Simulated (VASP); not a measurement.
Calculation: PW91 GGA, VASP's PBE PAW potentials (set 64) (plane waves; VASP).

Input for VASP

KPOINTS:
```
Automatic mesh
0
G
  8 8 4
0 0 0
```

INCAR:
```
# general
SYSTEM   =  HfS2
PREC     =  Accurate
ENCUT    =  520
LREAL    =  .FALSE.
LASPH    =  .TRUE.

# electronic loop
EDIFF    =  1E-7
NELM     =  100
ALGO     =  Normal
LMAXMIX  =  6

# smearing
ISMEAR   =  -5

# functional
GGA      =  91

# ions
ISIF     =  2

# output
LWAVE    =  .FALSE.
LCHARG   =  .TRUE.
LORBIT   =  11
NEDOS    =  601

# other
LEFG     =  .TRUE.
```

### POSCAR
```
HfS2
1.0
  1.8258623598  -3.1624861556   0.0000000000
  1.8258623598   3.1624861556   0.0000000000
  0.0000000000   0.0000000000   6.9212570255
Hf S
1 2
Cartesian
  0.0000000000   0.0000000000   0.0000000000
  1.8258623598   1.0541641602   1.4395650565
  1.8258623598  -1.0541641602   5.4816919690
```

POTCAR, in this order: Hf_pv S (PBE.64 set). Program: vasp_std.

Output

**OSZICAR**
```
       N       E                     dE             d eps       ncg     rms          rms(c)
DAV:   1     0.104541336099E+03    0.10454E+03   -0.11033E+04  1066   0.128E+03
DAV:   2    -0.178784921033E+02   -0.12242E+03   -0.12087E+03  1351   0.259E+02
DAV:   3    -0.248347127153E+02   -0.69562E+01   -0.69409E+01  1456   0.566E+01
DAV:   4    -0.249323692806E+02   -0.97657E-01   -0.97626E-01  1466   0.773E+00
DAV:   5    -0.249349486118E+02   -0.25793E-02   -0.25790E-02  1492   0.114E+00    0.474E+01
DAV:   6    -0.230605726426E+02    0.18744E+01   -0.63333E+00  1281   0.125E+01    0.361E+01
DAV:   7    -0.230130312047E+02    0.47541E-01   -0.18326E+00  1409   0.850E+00    0.362E+00
DAV:   8    -0.229546667582E+02    0.58364E-01   -0.30405E-01  1253   0.341E+00    0.181E+00
DAV:   9    -0.229524175667E+02    0.22492E-02   -0.29111E-02  1605   0.114E+00    0.877E-01
DAV:  10    -0.229524995684E+02   -0.82002E-04   -0.31841E-03  1456   0.322E-01    0.315E-01
DAV:  11    -0.229526366569E+02   -0.13709E-03   -0.57091E-04  1438   0.149E-01    0.300E-01
DAV:  12    -0.229526259855E+02    0.10671E-04   -0.91162E-05  1478   0.560E-02    0.844E-02
DAV:  13    -0.229526334616E+02   -0.74761E-05   -0.12344E-05  1344   0.266E-02    0.212E-02
DAV:  14    -0.229526356859E+02   -0.22243E-05   -0.31256E-06  1484   0.144E-02    0.555E-03
DAV:  15    -0.229526357943E+02   -0.10838E-06   -0.24983E-07  1361   0.412E-03    0.309E-03
DAV:  16    -0.229526358399E+02   -0.45652E-07   -0.48557E-08  1113   0.151E-03
   1 F= -.22952636E+02 E0= -.22952636E+02  d E =0.000000E+00
```

**OUTCAR**
```
------------------------ aborting loop because EDIFF is reached ----------------------------------------
  FORCE on cell =-STRESS in cart. coord.  units (eV):
  Direction    XX          YY          ZZ          XY          YZ          ZX
  --------------------------------------------------------------------------------------
  Total       -0.0441441     -0.0441441      0.0529772      0.0000000      0.0000000      0.0000000
  in kB       -0.8848539     -0.8848538      1.0619108      0.0000000      0.0000000      0.0000000
  external PRESSURE =      -0.2359323 kB  Pullay stress =       0.0000000 kB
  volume of cell :       79.93
      direct lattice vectors                 reciprocal lattice vectors
     1.825862360 -3.162486156  0.000000000     0.273843205 -0.158103459  0.000000000
     1.825862360  3.162486156  0.000000000     0.273843205  0.158103459  0.000000000
     0.000000000  0.000000000  6.921257026     0.000000000  0.000000000  0.144482425
  FREE ENERGIE OF THE ION-ELECTRON SYSTEM (eV)
  ---------------------------------------------------
  free  energy   TOTEN  =       -22.9526358399 eV

  energy  without entropy=      -22.9526358399  energy(sigma->0) =      -22.95263584

 total charge

# of ion       s       p       d       tot
------------------------------------------
    1        0.306   6.520   1.421   8.247
    2        1.341   2.430   0.000   3.771
    3        1.341   2.430   0.000   3.771
--------------------------------------------------
tot          2.989  11.379   1.421  15.790

 Electric field gradients after diagonalization (V/A^2)
 (convention: |V_zz| > |V_xx| > |V_yy|)
----------------------------------------------------------------------
 ion       V_xx      V_yy      V_zz     asymmetry (V_yy - V_xx)/ V_zz
----------------------------------------------------------------------
   1       9.818     9.814   -19.632       0.000
   2       3.271     3.270    -6.541       0.000
   3       3.271     3.270    -6.541       0.000
```
(Selected blocks of OUTCAR.)

Without a dispersion term in the relaxation, distances and binding between the weakly bound layers, chains or molecules are unreliable, and so is what depends on them.

The compound is HfS2 in the 1T layered structure. It was relaxed first, which changed the volume by +20 %.
